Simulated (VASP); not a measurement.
Given:

```yaml
crystal:
  lattice:
    - [-1.86794, 1.86794, 4.12077]
    - [1.86794, -1.86794, 4.12077]
    - [1.86794, 1.86794, -4.12077]
  atoms:
    - { symbol: Al, position: [0.50000, 0.50000, 0.00000] }
    - { symbol: Al, position: [0.75000, 0.30353, 0.55353] }
    - { symbol: Al, position: [0.25000, 0.75000, 0.50000] }
    - { symbol: V, position: [0.00000, 0.00000, 0.00000] }
```

These are PBEsol GGA, VASP's PBE PAW potentials (set 64) (plane waves; VASP) values and carry that method's errors. Numerical set-up: 480 eV cut-off, 10×10×10 Γ-centred mesh, first-order Methfessel-Paxton smearing of 0.10 eV, potentials Al V_sv.

Q: Which forces act on the atoms, in eV/Å?

A: 
| atom | Fx | Fy | Fz |
|---|---|---|---|
| Al1 | 0.305 | 0.000 | -0.131 |
| Al2 | -1.910 | 0.000 | 0.019 |
| Al3 | 1.188 | 0.000 | 0.005 |
| V4 | 0.417 | 0.000 | 0.107 |

Q: Give the stress tensor in GPa (positive for a compressed cell).

A: 
```
 1.46   0.00  -2.17
 0.00   2.10   0.00
-2.17   0.00   1.15
```
The pressure is its mean diagonal, 1.57 GPa.

The structure comes from a computed database's Al3V entry (I4/mmm); how it stands against other phases isn't given here. This cell was strained or had an atom moved on purpose. The run is not spin-polarised, so no magnetic state was tried.
